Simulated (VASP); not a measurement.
# CNH₂Br: constrained RPA: how the levels kept from screening move one pair's Coulomb integrals

CNH₂Br, molecule in box, 5 atoms in the cell. PBE, constrained RPA for the effective Coulomb interaction; PAW potentials N_GW, C_GW, Br_GW, H_GW (PBE set).

Room added around the molecule (Å): 8; Target states: HOMO and LUMO; Empty bands asked for: 310; Cutoff of the response function (eV): 80.

## Input

INCAR.step1:
```
SYSTEM = H2CBrN
ALGO     = Normal         ! electronic algorithm
EDIFF    = 1E-7           ! SCF threshold, eV
ENCUT    = 420            ! plane-wave cutoff, eV
GGA      = PE             ! functional
ISMEAR   = -1             ! smearing method
LASPH    = .TRUE.         ! aspherical terms in the spheres
LCHARG   = .FALSE.        ! write CHGCAR
LWAVE    = .TRUE.         ! write WAVECAR
NELM     = 150            ! most SCF steps
PREC     = Accurate       ! precision mode
SIGMA    = 0.02           ! smearing width, eV
```

INCAR.step2, as INCAR.step1 but for:
```
- NELM = 150
+ LOPTICS = .TRUE.
+ NBANDS = 319
+ NELM = 40
+ NELMIN = 12
```

INCAR.step3:
```
SYSTEM = H2CBrN
ALGO     = CRPA           ! electronic algorithm
ENCUT    = 420            ! plane-wave cutoff, eV
ENCUTGW  = 80             ! cutoff of the response function
GGA      = PE             ! functional
ISMEAR   = -1             ! smearing method
LASPH    = .TRUE.         ! aspherical terms in the spheres
LCHARG   = .FALSE.        ! write CHGCAR
LOCALIZED_BASIS= BLOCH        
LWAVE    = .FALSE.        ! write WAVECAR
NBANDS   = 320            ! bands
NTARGET_STATES= 9 10         
PREC     = Accurate       ! precision mode
PRECFOCK = Fast         
SIGMA    = 0.02           ! smearing width, eV
```

INCAR.step4, as INCAR.step3 but for:
```
+ NCRPA_BANDS = 9 10
```

INCAR.step5 to INCAR.step6 change the same tag again: NCRPA_BANDS = 8 9 10 11, 7 8 9 10 11 12.

KPOINTS:
```
k-points
0
Gamma
  1 1 1
```

POSCAR:
```
H2CBrN
1.0
   11.2900000000      0.0000000000      0.0000000000
    0.0000000000      9.1400000000      0.0000000000
    0.0000000000      0.0000000000      9.9800000000
N C Br H
1 1 1 2
Direct
    0.4155270100      0.4374835900      0.5111422800
    0.5134898100      0.4932385100      0.4852404800
    0.6455624400      0.4627461700      0.5993386700
    0.3544375600      0.4645733000      0.4400701400
    0.5378388000      0.5625164100      0.4006613300
```

Commands (each step's output is kept before the next begins):
```
cat potpaw_PBE.64/N_GW/POTCAR potpaw_PBE.64/C_GW/POTCAR potpaw_PBE.64/Br_GW/POTCAR potpaw_PBE.64/H_GW/POTCAR > POTCAR
cp INCAR.step1 INCAR
mpirun -np 4 vasp_std > vasp.out
cp INCAR.step2 INCAR
mpirun -np 4 vasp_std > vasp.out
cp INCAR.step3 INCAR
mpirun -np 4 vasp_std > vasp.out
rm WFULL*.tmp
cp INCAR.step4 INCAR
mpirun -np 4 vasp_std > vasp.out
rm WFULL*.tmp
cp INCAR.step5 INCAR
mpirun -np 4 vasp_std > vasp.out
rm WFULL*.tmp
cp INCAR.step6 INCAR
mpirun -np 4 vasp_std > vasp.out
```

## Result

- Smallest screened Coulomb mean in the table (eV): 7.90
- Largest (eV): 8.23

The same integrals with different levels kept from screening:

| Transitions left out of the screening | Number of target states | Screened Coulomb mean (eV) | Screened exchange between states (eV) | Bare exchange between states (eV) |
|---|---|---|---|---|
| nothing | 2 | 7.90 | 0.34 | 0.46 |
| HOMO and LUMO (bands 9 to 10) | 2 | 7.90 | 0.38 | 0.46 |
| HOMO-1 to LUMO+1 (bands 8 to 11) | 2 | 8.20 | 0.38 | 0.46 |
| HOMO-2 to LUMO+2 (bands 7 to 12) | 2 | 8.23 | 0.38 | 0.46 |

Target levels:

| Band | Energy (eV) | Occupation |
|---|---|---|
| 9 | -6.64 | 1.00 |
| 10 | -1.64 | 0.00 |

Limits: another level lies only 0.11 eV from the targets, so small changes of the settings can swap it in.

VASP 6.6.1 took 163 s on 4 cores (Intel Xeon Platinum 8259CL @ 2.50GHz (Skylake/Cascade Lake)), a shared host.
